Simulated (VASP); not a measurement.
## GaS (space group P6_3/mmc): computed properties

All values below come from r2SCAN meta-GGA, VASP's PBE PAW potentials (set 64) (plane waves; VASP).

```json
{
 "space_group": "P6_3/mmc (194)",
 "cell": "a = b = 3.590 Å, c = 15.986 Å, α = β = 90.00°, γ = 120.00°",
 "volume_per_atom": "22.30 Å³/atom",
 "band gap (over mesh and band path)": "2.08 eV",
 "smallest direct gap (over mesh and band path)": "2.33 eV",
 "band_edge_character": "indirect, Γ to M",
 "density": "3.79 g/cm³"
}
```

Space group P6₃/mmc (No. 194); a = b = 3.5900 Å, c = 15.9856 Å, α = β = 90.00°, γ = 120.00°

```csv
atom,site,symmetry,x,y,z
Ga,4f,3m.,0.3333,0.6667,0.1736
S,4f,3m.,0.6667,0.3333,0.1067
```

The structure comes from a computed database's GaS entry (P6_3/mmc); how it stands against other phases isn't given here. It was relaxed first. Symmetry was kept, so distortions that lower it aren't found.
